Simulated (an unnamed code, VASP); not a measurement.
**One calculation of Si, two programs**

```
CELL_PARAMETERS angstrom
2.69505 -2.40333 0.00000
2.69505 2.40333 0.00000
-1.18440 0.00000 2.36220
ATOMIC_POSITIONS crystal
Si 0.74604 0.74604 0.35031
Si 0.25396 0.25396 0.64969
```

Change from the starting cell: the structure that the rattled cell fell into.

Alike in both runs: task single point; functional PBE; k mesh 6 × 6 × 8; occupations gaussian, width 0.1 eV; no spin polarisation.

```csv
,VASP,unnamed code
version,VASP 6.6.1,unnamed code
potentials or method,"VASP PAW PBE potentials, release 64 (Si), cutoff 500 eV","scalar-relativistic, plane waves, PAW"
valence electrons in the cell,8,8
```

```tsv
	VASP	unnamed code	unnamed code less VASP
gap on the k mesh at the Fermi level (eV)	none	none	-
pressure (GPa)	0.0	0.1	+0.06
traceless stress, the component that is largest in VASP (GPa)	-5.66	-5.66	+0.001
rms of the force components (eV/Å)	0.139	0.140	+0.0007
```

Atom by atom the forces differ by 0.001 eV/Å (rms over components). A gap of «none» marks a metal or a gap that the smearing closes.

How long it took:

- unnamed code: 3 s of wall time on 1 thread of an Intel Xeon at 2.5 GHz (Skylake/Cascade Lake), started by `dft run input.yaml --threads 1 --pin off --max-ram 2560MiB --backend cpu --events-out ev --progress --plain --runs-dir out`.

Each run was timed once on a host shared with other jobs, which can slow it. A time includes anything else that the run computed. The unnamed code was a development build.
